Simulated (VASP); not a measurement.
All values below come from PBEsol GGA, VASP's PBE PAW potentials (set 64) (plane waves; VASP).

VASP input:

**POSCAR**
```
HgTe
1
    6.6320757873     0.0000000000     0.0000000000
    0.0000000000     4.7024946306     0.0000000000
    0.0000000000     0.0000000000     4.5302237416
Hg Te
2 2
Direct
  0.9959696528   0.0000000000   0.0000000000
  0.4959696528   0.5000000000   0.5000000000
  0.2540303472   0.0000000000   0.5000000000
  0.7540303472   0.5000000000   0.0000000000
```

**KPOINTS**
```
Automatic mesh
0
Gamma
5 7 7
0 0 0
```

### INCAR
```
ALGO = Normal
EDIFF = 1E-6
EDIFFG = -0.01
ENCUT = 500
GGA = PS
IBRION = 2
ISIF = 3
ISMEAR = 1
LASPH = .TRUE.
LATTICE_CONSTRAINTS = .FALSE. .FALSE. .TRUE.
LCHARG = .FALSE.
LMAXMIX = 6
LREAL = .FALSE.
LWAVE = .FALSE.
NELM = 100
NSW = 30
PREC = Accurate
SIGMA = 0.1
SYSTEM = HgTe
```

POTCAR, in this order: Hg Te (PBE.64 set). Program: vasp_std.

Output of the run:

### OSZICAR
```
       N       E                     dE             d eps       ncg     rms          rms(c)
DAV:   1     0.229771028294E+03    0.22977E+03   -0.15519E+04  2112   0.137E+03
DAV:   2     0.335885347528E+01   -0.22641E+03   -0.22083E+03  2346   0.312E+02
DAV:   3    -0.901659815818E+01   -0.12375E+02   -0.12229E+02  2496   0.720E+01
DAV:   4    -0.918528354345E+01   -0.16869E+00   -0.16862E+00  2718   0.784E+00
DAV:   5    -0.918691144922E+01   -0.16279E-02   -0.16278E-02  2520   0.799E-01    0.101E+01
DAV:   6    -0.874608420548E+01    0.44083E+00   -0.12243E+00  2280   0.128E+01    0.791E+00
DAV:   7    -0.873600782282E+01    0.10076E-01   -0.38410E-01  2190   0.364E+00    0.290E+00
DAV:   8    -0.873004969974E+01    0.59581E-02   -0.46199E-02  2322   0.227E+00    0.835E-01
DAV:   9    -0.872994369671E+01    0.10600E-03   -0.43667E-03  2364   0.710E-01    0.262E-01
DAV:  10    -0.872985318461E+01    0.90512E-04   -0.47452E-04  2402   0.220E-01    0.522E-02
DAV:  11    -0.872986622407E+01   -0.13039E-04   -0.23942E-04  2228   0.132E-01    0.523E-02
DAV:  12    -0.872986116386E+01    0.50602E-05   -0.20706E-05  2316   0.433E-02    0.415E-02
DAV:  13    -0.872985829701E+01    0.28668E-05   -0.22656E-05  2304   0.360E-02    0.239E-02
DAV:  14    -0.872985865604E+01   -0.35902E-06   -0.27893E-06  1800   0.124E-02
   1 F= -.87298587E+01 E0= -.87298297E+01  d E =-.872986E+01
```

**OUTCAR**
```
------------------------ aborting loop because EDIFF is reached ----------------------------------------
  FORCE on cell =-STRESS in cart. coord.  units (eV):
  Direction    XX          YY          ZZ          XY          YZ          ZX
  --------------------------------------------------------------------------------------
  Total       -0.9405613     -1.3452630     -0.0284449      0.0000000      0.0000000      0.0000000
  in kB      -10.6659673    -15.2552851     -0.3225651      0.0000000      0.0000000      0.0000000
  external PRESSURE =      -8.7479392 kB  Pullay stress =       0.0000000 kB
  volume of cell :      141.29
      direct lattice vectors                 reciprocal lattice vectors
     6.632075787  0.000000000  0.000000000     0.150782354  0.000000000  0.000000000
     0.000000000  4.702494631  0.000000000     0.000000000  0.212653087  0.000000000
     0.000000000  0.000000000  4.530223742     0.000000000  0.000000000  0.220739649
 POSITION                                       TOTAL-FORCE (eV/Angst)
 -----------------------------------------------------------------------------------
      6.60535      0.00000      0.00000         0.009314      0.000000      0.000000
      3.28931      2.35125      2.26511         0.009314      0.000000      0.000000
      1.68475      0.00000      2.26511        -0.009314     -0.000000     -0.000000
      5.00079      2.35125      0.00000        -0.009314     -0.000000     -0.000000
 -----------------------------------------------------------------------------------
    total drift:                                0.000456      0.000000     -0.000001
  FREE ENERGIE OF THE ION-ELECTRON SYSTEM (eV)
  ---------------------------------------------------
  free  energy   TOTEN  =        -8.7298586560 eV

  energy  without entropy=       -8.7297719001  energy(sigma->0) =       -8.72982974

 reached required accuracy - stopping structural energy minimisation
```
(Selected blocks of OUTCAR.)

OUTCAR:
```
 val. band max:        2.5174775931   @ k =   0.0000   0.1429   0.0000

 cond. band min:       2.5836286638   @ k =   0.0000   0.0000   0.0000


 Fermi energy:         2.5577857178

 k-point     1 :       0.0000    0.0000    0.0000
  band No.  band energies     occupation
      1      -9.2187      2.00000
      2      -8.5200      2.00000
      3      -4.6149      2.00000
      4      -4.6036      2.00000
      5      -4.5815      2.00000
      6      -4.4207      2.00000
      7      -4.2935      2.00000
      8      -4.2916      2.00000
      9      -4.1260      2.00000
     10      -4.1144      2.00000
     11      -4.0616      2.00000
     12      -3.7385      2.00000
     13      -2.7863      2.00000
     14       0.2737      2.00000
     15       0.5822      2.00000
     16       1.5560      2.00000
     17       2.4212      2.06591
     18       2.4473      2.06569
     19       2.5836      0.57837
     20       4.3061     -0.00000
     21       5.1370      0.00000
     22       6.5934      0.00000

 k-point     2 :       0.2000    0.0000    0.0000
  band No.  band energies     occupation
      1      -9.1583      2.00000
      2      -8.5935      2.00000
      3      -4.5957      2.00000
      4      -4.5889      2.00000
      5      -4.5580      2.00000
      6      -4.4303      2.00000
      7      -4.3285      2.00000
      8      -4.3259      2.00000
      9      -4.1352      2.00000
     10      -4.1093      2.00000
     11      -4.0667      2.00000
     12      -3.9515      2.00000
     13      -2.3208      2.00000
     14       0.4335      2.00000
     15       0.7339      2.00000
     16       0.7384      2.00000
     17       2.1273      2.00000
     18       2.3197      2.00388
     19       3.2447     -0.00000
     20       4.3426     -0.00000
     21       5.2388      0.00000
     22       6.2651      0.00000

 k-point     3 :       0.4000    0.0000    0.0000
  band No.  band energies     occupation
      1      -8.9942      2.00000
...
```

Unless said otherwise, spin-orbit coupling is left out, though it shifts the bands of the heavy elements here.

The compound is HgTe in the zinc blende structure. This is a bulk cell without vacuum that stands for a (110) film: the first two axes are held at a nominal in-plane strain of +2 % and +2 %, and the third is free to relax. The ratio of the two held sides is slightly off that of a cubic crystal under equal strains, so the strains are only roughly equal. The band edges are the extremes on this coarse k-mesh, with a smearing of 0.1 eV that partly fills the band above, so their small distance doesn't show that the strained crystal has a gap.
